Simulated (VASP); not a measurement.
# SnGeTe3 (R-3) in VASP: relaxation of cell and atoms with PBE

Aim: the relaxation of cell and atoms of SnGeTe3 with PBE.

Everything below comes from runs of VASP 6.6.1. Logs are shortened: lines on timing, memory, paths and dates and some standing lists are left out, and cuts for length are marked.

**1. The structure**

It takes space group R-3 (No. 148, trigonal). Conventional cell: a = 7.256 Å, b = 7.256 Å, c = 22.554 Å, α = 90.00°, β = 90.00°, γ = 120.00°. Around Sn (site symmetry 3) lie 6 Te at 3.11 Å. Around Ge (site symmetry 3) lie 1 Ge at 2.46 Å and 3 Te at 2.62 Å. Te (site symmetry 1) is surrounded by 1 Ge at 2.62 Å.

The cell was built by a generator and needn't be a form met in nature.

**2. Relaxation of cell and atoms, PBE**

INCAR reads:

```
PREC     = Accurate       # precision mode
ENCUT    = 520            # plane-wave cutoff, eV
EDIFF    = 1E-6           # SCF threshold, eV
ISMEAR   = 0              # smearing method
SIGMA    = 0.1            # smearing width, eV
LREAL    = F              # projectors in reciprocal space
LASPH    = T              # aspherical terms in the spheres
NELM     = 120            # most SCF steps
ALGO     = Normal         # electronic algorithm
ISIF     = 3              # what is computed and relaxed
LWAVE    = F              # write WAVECAR
LCHARG   = F              # write CHGCAR
GGA      = PE             # functional
IBRION   = 2              # ionic algorithm
NSW      = 90             # ionic steps
EDIFFG   = -0.01          # ionic threshold
KPAR     = 4
```

KPOINTS reads:

```
regular mesh
0
Gamma
  6 6 6
```

POSCAR reads:

```
SnGeTe3
1.0
    3.6280259100      2.0946417400      7.5180000100
   -3.6280259100      2.0946417400      7.5180000100
    0.0000000000     -4.1892834700      7.5180000100
Sn Ge Te
2 2 6
Direct
    0.3350897400      0.3350897400      0.3350897400
    0.6649102600      0.6649102600      0.6649102600
    0.0544299900      0.0544299900      0.0544299900
    0.9455700100      0.9455700100      0.9455700100
    0.7472040000      0.4362888900      0.0826169700
    0.0826169700      0.7472040000      0.4362888900
    0.2527960000      0.5637111100      0.9173830300
    0.9173830300      0.2527960000      0.5637111100
    0.4362888900      0.0826169700      0.7472040000
    0.5637111100      0.9173830300      0.2527960000
```

Potentials or basis: VASP PAW PBE potentials, release 64 (Sn_d, Ge_d, Te).

The run is started by

```sh
> cat potpaw_PBE.64/Sn_d/POTCAR potpaw_PBE.64/Ge_d/POTCAR potpaw_PBE.64/Te/POTCAR > POTCAR
> mpirun -np 4 vasp_std > vasp.out
```

OUTCAR:

```text
PREC = Accurate
   ENCUT = 520
   EDIFF = 1E-6
   ISMEAR = 0
   LREAL = F
   LASPH = T
   NELM = 120
   ISIF = 3
   GGA = PE
   IBRION = 2
   NSW = 90
   EDIFFG = -0.01

 ion  position               nearest neighbor table
   1  0.335  0.335  0.335-   7 3.11  10 3.11   8 3.11   6 3.11   9 3.11   5 3.11
   2  0.665  0.665  0.665-   5 3.11   9 3.11   6 3.11   8 3.11  10 3.11   7 3.11
   3  0.054  0.054  0.054-   4 2.46   5 2.62   6 2.62   9 2.62
   4  0.946  0.946  0.946-   3 2.46   7 2.62   8 2.62  10 2.62
   5  0.747  0.436  0.083-   3 2.62   2 3.11   1 3.11
   6  0.083  0.747  0.436-   3 2.62   2 3.11   1 3.11
   7  0.253  0.564  0.917-   4 2.62   1 3.11   2 3.11
   8  0.917  0.253  0.564-   4 2.62   1 3.11   2 3.11
   9  0.436  0.083  0.747-   3 2.62   2 3.11   1 3.11
  10  0.564  0.917  0.253-   4 2.62   1 3.11   2 3.11

  LATTYP: Found a trigonal (rhomboedric) cell.
 ALAT       =     8.6064173831
 COS(alpha) =     0.6445930242

  Lattice vectors:

 A1 = (   3.6280259100,   2.0946417400,   7.5180000100)
 A2 = (  -3.6280259100,   2.0946417400,   7.5180000100)
 A3 = (   0.0000000000,  -4.1892834700,   7.5180000100)

Analysis of symmetry for initial positions (statically):
=====================================================================
 Subroutine PRICEL returns:
 Original cell was already a primitive cell.

 Routine SETGRP: Setting up the symmetry group for a
 trigonal (rhombohedral) supercell.

 Subroutine GETGRP returns: Found  6 space group operations
 (whereof  6 operations were pure point group operations)
 out of a pool of 12 trial point group operations.

The static configuration has the point symmetry S_6 .

Analysis of symmetry for dynamics (positions and initial velocities):
=====================================================================
 Subroutine PRICEL returns:
 Original cell was already a primitive cell.

 Routine SETGRP: Setting up the symmetry group for a
 trigonal (rhombohedral) supercell.

 Subroutine GETGRP returns: Found  6 space group operations
 (whereof  6 operations were pure point group operations)
 out of a pool of 12 trial point group operations.

The dynamic configuration has the point symmetry S_6 .

 Subroutine INISYM returns: Found  6 space group operations
 (whereof  6 operations are pure point group operations),
 and found     1 'primitive' translations

----------------------------------------------------------------------------------------

                                     Primitive cell

  volume of cell :     342.7944

  direct lattice vectors                    reciprocal lattice vectors
     3.628025910  2.094641740  7.518000010     0.137815995  0.079568102  0.044338033
    -3.628025910  2.094641740  7.518000010    -0.137815995  0.079568102  0.044338033
     0.000000000 -4.189283470  7.518000010     0.000000000 -0.159136203  0.044338033

  length of vectors
     8.606417383  8.606417383  8.606417381     0.165197435  0.165197435  0.165197435

  position of ions in fractional coordinates (direct lattice)
     0.335089740  0.335089740  0.335089740
     0.664910260  0.664910260  0.664910260
     0.054429990  0.054429990  0.054429990
     0.945570010  0.945570010  0.945570010
     0.747204000  0.436288890  0.082616970
     0.082616970  0.747204000  0.436288890
     0.252796000  0.563711110  0.917383030
     0.917383030  0.252796000  0.563711110
     0.436288890  0.082616970  0.747204000
     0.563711110  0.917383030  0.252796000

  ion indices of the primitive-cell ions
   primitive index   ion index
                 1           1
                 2           2
                 3           3
                 4           4
                 5           5
                 6           6
                 7           7
                 8           8
                 9           9
                10          10

----------------------------------------------------------------------------------------

 KPOINTS: regular mesh

Automatic generation of k-mesh.
 Grid dimensions read from file:
 generate k-points for:    6    6    6

 Generating k-lattice:

  Cartesian coordinates                     Fractional coordinates (reciprocal lattice)
     0.022969332  0.013261350  0.007389672     0.166666667  0.000000000 -0.000000000
    -0.022969332  0.013261350  0.007389672     0.000000000  0.166666667 -0.000000000
     0.000000000 -0.026522701  0.007389672    -0.000000000 -0.000000000  0.166666667

  Length of vectors
     0.027532906  0.027532906  0.027532906

  Shift w.r.t. Gamma in fractional coordinates (k-lattice)
     0.000000000  0.000000000  0.000000000

 Subroutine IBZKPT returns following result:
 ===========================================

 Found     40 irreducible k-points:

 Following reciprocal coordinates:
            Coordinates               Weight
  0.000000  0.000000  0.000000      1.000000
  0.166667  0.000000  0.000000      6.000000
  0.333333  0.000000  0.000000      6.000000
  0.500000  0.000000  0.000000      3.000000
  0.166667  0.166667  0.000000      6.000000
  0.333333  0.166667  0.000000      6.000000
[... 16 lines left out ...]
  0.333333  0.333333  0.166667      6.000000
  0.500000  0.333333  0.166667      6.000000
 [... further k-points ...]
   k-points           NKPTS =     40   k-points in BZ     NKDIM =     40   number of bands    NBANDS=     55
   number of dos      NEDOS =    301   number of ions     NIONS =     10
   total plane-waves  NPLWV = 262144
   dimension x,y,z NGX =    64 NGY =   64 NGZ =   64
   dimension x,y,z NGXF=   128 NGYF=  128 NGZF=  128
   ions per type =               2   2   6
   NGX,Y,Z   is equivalent  to a cutoff of  12.36, 12.36, 12.36 a.u.
   NGXF,Y,Z  is equivalent  to a cutoff of  24.73, 24.73, 24.73 a.u.
 SYSTEM =  unknown system
   PREC   = accura    normal or accurate (medium, high low for compatibility)
   ISTART =      0    job   : 0-new  1-cont  2-samecut
   ICHARG =      2    charge: 1-file 2-atom 10-const
   ISPIN  =      1    spin polarized calculation?
   LNONCOLLINEAR =      F non collinear calculations
   LSORBIT =      F    spin-orbit coupling
   LASPH  =      T    aspherical Exc in radial PAW
   ENCUT  =  520.0 eV  38.22 Ry    6.18 a.u.  16.00 16.00 16.00*2*pi/ulx,y,z
   NELM   =    120;   NELMIN=  2; NELMDL= -5     # of ELM steps
   EDIFF  = 0.1E-05   stopping-criterion for ELM
   LREAL  =      F    real-space projection
   EDIFFG = -.1E-01   stopping-criterion for IOM
   NSW    =     90    number of steps for IOM
   IBRION =      2    ionic relax: 0-MD 1-quasi-New 2-CG
   NFREE  =      1    steps in history (QN), initial steepest desc. (CG)
   ISIF   =      3    stress and relaxation
   ISYM   =      2    0-nonsym 1-usesym 2-fastsym
   POTIM  = 0.5000    time-step for ionic-motion
   TEBEG  =    0.0;   TEEND  =   0.0 temperature during run
   PSTRESS=    0.0 pullay stress
   NELECT =      92.0000    total number of electrons
   NUPDOWN=      -1.0000    fix difference up-down
   EMIN   =  10.00;   EMAX   =-10.00  energy-range for DOS
   EFERMI =   0.00;   METHOD = LEGACY
   ISMEAR =     0;   SIGMA  =   0.10  broadening in eV -4-tet -1-fermi 0-gaus
   EFERMI_NEDOS =   21; number of points for ismear=-14 and -15
   IALGO  =     38    algorithm
   IMIX   =      4    mixing-type and parameters
     AMIX     =   0.40;   BMIX     =  1.00
     AMIX_MAG =   1.60;   BMIX_MAG =  1.00
  volume/ion in A,a.u.               =      34.28       231.33
  Fermi-wavevector in a.u.,A,eV,Ry     =   1.055989  1.995531 15.172040  1.115114
  Thomas-Fermi vector in A             =   2.191208
   LORBIT       =      0    0 simple, 1 ext, 2 COOP (PROOUT), +10 PAW based schemes
   GGA     = PE    functional components
   LHFCALC =     F    Hartree Fock is set to
   AEXX    =    0.0000 exact exchange contribution
   IVDW    =     0    specifies the selected vdW correction
   LEPSILON=     F    determine dielectric tensor
   LRPA    =     F    only Hartree local field effects (RPA)
 conjugate gradient relaxation of ions
 non-spin polarized calculation
 Gauss-broadening in eV      SIGMA  =   0.10
  energy-cutoff  :      520.00
  volume of cell :      342.79
 maximum number of plane-waves:      9304
   NGX = 31   NGY = 31   NGZ = 31

--------------------------------------- Ionic step        1  -------------------------------------------

 number of electron      91.9999996 magnetization

 Free energy of the ion-electron system (eV)
  ---------------------------------------------------
  ext. energy  EPLUGINS =         0.00000000
  ---------------------------------------------------
  free energy    TOTEN  =       -36.96264963 eV

  energy without entropy =      -36.94282163  energy(sigma->0) =      -36.95273563

------------------------ aborting loop because EDIFF is reached ----------------------------------------

  FORCE on cell =-STRESS in cart. coord.  units (eV):
  Direction    XX          YY          ZZ          XY          YZ          ZX
  --------------------------------------------------------------------------------------
  -------------------------------------------------------------------------------------
  Total       -0.1827730     -0.1827730      0.9188678     -0.0000001      0.0000000     -0.0000000
  in kB       -0.8542576     -0.8542576      4.2946709     -0.0000003      0.0000000     -0.0000000
  external PRESSURE =       0.8620519 kB  Pullay stress =       0.0000000 kB
[... 113 lines left out ...]
  FREE ENERGIE OF THE ION-ELECTRON SYSTEM (eV)
  ---------------------------------------------------
  free  energy   TOTEN  =       -36.9681808633 eV

  energy  without entropy=      -36.9489929557  energy(sigma->0) =      -36.95858691

 E-fermi :   4.8321     XC(G=0):  -8.9103

 val. band max:        4.8192378741   @ k =  -0.1667   0.1667   0.1667
 cond. band min:       4.8522333375   @ k =  -0.1667   0.5000   0.1667
 fundamental gap:      0.0329954634
 Fermi energy:         4.8321439370

 k-point     1 :       0.0000    0.0000    0.0000
  band No.  band energies     occupation
      1     -20.1924      2.00000
      2     -20.1205      2.00000
      3     -20.1205      2.00000
      4     -20.1021      2.00000
      5     -20.1021      2.00000
      6     -20.0881      2.00000
[... 1381 lines left out ...]
     54       8.0685      0.00000
     55       8.1516      0.00000

 [... further k-points ...]

[... ionic steps 4 to 21 ...]

--------------------------------------- Ionic step       22  -------------------------------------------

 number of electron      91.9999992 magnetization

------------------------ aborting loop because EDIFF is reached ----------------------------------------
[... 83 lines left out ...]
--------------------------------------- Ionic step       24  -------------------------------------------

 number of electron      91.9999991 magnetization

 Free energy of the ion-electron system (eV)
  ---------------------------------------------------
  ext. energy  EPLUGINS =         0.00000000
  ---------------------------------------------------
  free energy    TOTEN  =       -36.98028344 eV

  energy without entropy =      -36.96251975  energy(sigma->0) =      -36.97140159

 E-fermi :   4.8832     XC(G=0):  -8.9372

 val. band max:        4.8767551047   @ k =  -0.1667   0.1667   0.1667
 cond. band min:       4.9139852208   @ k =  -0.1667   0.5000   0.1667
 fundamental gap:      0.0372301160
 Fermi energy:         4.8831814209

 k-point     1 :       0.0000    0.0000    0.0000
  band No.  band energies     occupation
      1     -20.1481      2.00000
      2     -20.0740      2.00000
      3     -20.0740      2.00000
      4     -20.0547      2.00000
      5     -20.0547      2.00000
      6     -20.0405      2.00000
[... 1420 lines left out ...]
  FREE ENERGIE OF THE ION-ELECTRON SYSTEM (eV)
  ---------------------------------------------------
  free  energy   TOTEN  =       -36.9802834356 eV

  energy  without entropy=      -36.9625197498  energy(sigma->0) =      -36.97140159

 reached required accuracy - stopping structural energy minimisation
```

Wall time 39 min (4 MPI ranks of AMD EPYC 9R45 (Zen 5), shared host); peak memory 1.1 GiB.

What came out:

| Item | Value |
| --- | --- |
| Free energy | -36.9803 eV |
| Relaxed volume | 33.37 Å³/atom |
| Relaxed cell | a = 8.464 Å, b = 8.464 Å, c = 8.464 Å, α = 50.60°, β = 50.60°, γ = 50.60° |
| Space group after relaxing (to 0.05 Å) | R-3 (No. 148) |
| Energy gained by relaxing | 1.8 meV/atom |
| Ionic steps | 24 |
| Pressure after relaxing | 0.0 GPa |
| Largest force after relaxing | 0.009 eV/Å |
| Band gap on the k mesh | none (metal or under the smearing width) |

Forces in eV/Å, atoms in the order of the input:
```
Sn   0.000  0.000 -0.009
Sn   0.000  0.000  0.009
Ge   0.000  0.000  0.008
Ge   0.000  0.000 -0.008
Te  -0.005 -0.001 -0.001
Te   0.004 -0.004 -0.001
Te   0.005  0.001  0.001
Te  -0.004  0.004  0.001
Te   0.001  0.005 -0.001
Te  -0.001 -0.005  0.001
```

Step by step:
| step | energy change (eV) | largest force (eV/Å) | pressure (GPa) | volume (Å³) |
| --- | --- | --- | --- | --- |
| 1 | 0.0000 | 0.1050 | 0.09 | 342.79 |
| 2 | -0.0050 | 0.0583 | -0.06 | 343.71 |
| 3 | -0.0055 | 0.0780 | -0.13 | 344.12 |
| 4 | -0.0073 | 0.0390 | -0.03 | 342.87 |
| 5 | -0.0076 | 0.0394 | 0.02 | 342.17 |
| 6 | -0.0076 | 0.0397 | 0.07 | 341.96 |
| 7 | -0.0076 | 0.0394 | 0.00 | 342.08 |
| 8 | -0.0076 | 0.0396 | 0.03 | 342.02 |
| 9 | -0.0084 | 0.0599 | -0.03 | 341.95 |
| 10 | -0.0085 | 0.0959 | -0.07 | 341.90 |
| 11 | -0.0090 | 0.0896 | -0.05 | 341.55 |
| 12 | -0.0103 | 0.0746 | -0.05 | 340.52 |
| 13 | -0.0119 | 0.0468 | 0.00 | 338.45 |
| 14 | -0.0106 | 0.0913 | 0.11 | 334.33 |
| 15 | -0.0122 | 0.0604 | 0.04 | 337.18 |
| 16 | -0.0136 | 0.0430 | 0.01 | 336.78 |
| 17 | -0.0141 | 0.1046 | -0.01 | 336.31 |
| 18 | -0.0152 | 0.0809 | -0.02 | 335.96 |
| 19 | -0.0165 | 0.0397 | -0.06 | 335.38 |
| 20 | -0.0172 | 0.0440 | -0.08 | 334.20 |
| 21 | -0.0173 | 0.0238 | -0.07 | 334.48 |
| 22 | -0.0175 | 0.0176 | 0.04 | 333.54 |
| 23 | -0.0175 | 0.0192 | 0.03 | 333.67 |
| 24 | -0.0176 | 0.0091 | 0.01 | 333.73 |

Final structure:
```
CELL_PARAMETERS angstrom
3.61757 2.08861 7.36166
-3.61757 2.08861 7.36166
0.00000 -4.17721 7.36166
ATOMIC_POSITIONS crystal
Sn 0.33365 0.33365 0.33365
Sn 0.66635 0.66635 0.66635
Ge 0.05592 0.05592 0.05592
Ge 0.94408 0.94408 0.94408
Te 0.74727 0.43713 0.09150
Te 0.09150 0.74727 0.43713
Te 0.25273 0.56287 0.90850
Te 0.90850 0.25273 0.56287
Te 0.43713 0.09150 0.74727
Te 0.56287 0.90850 0.25273
```

The run has no spin-orbit coupling, so splittings on Te are missing.
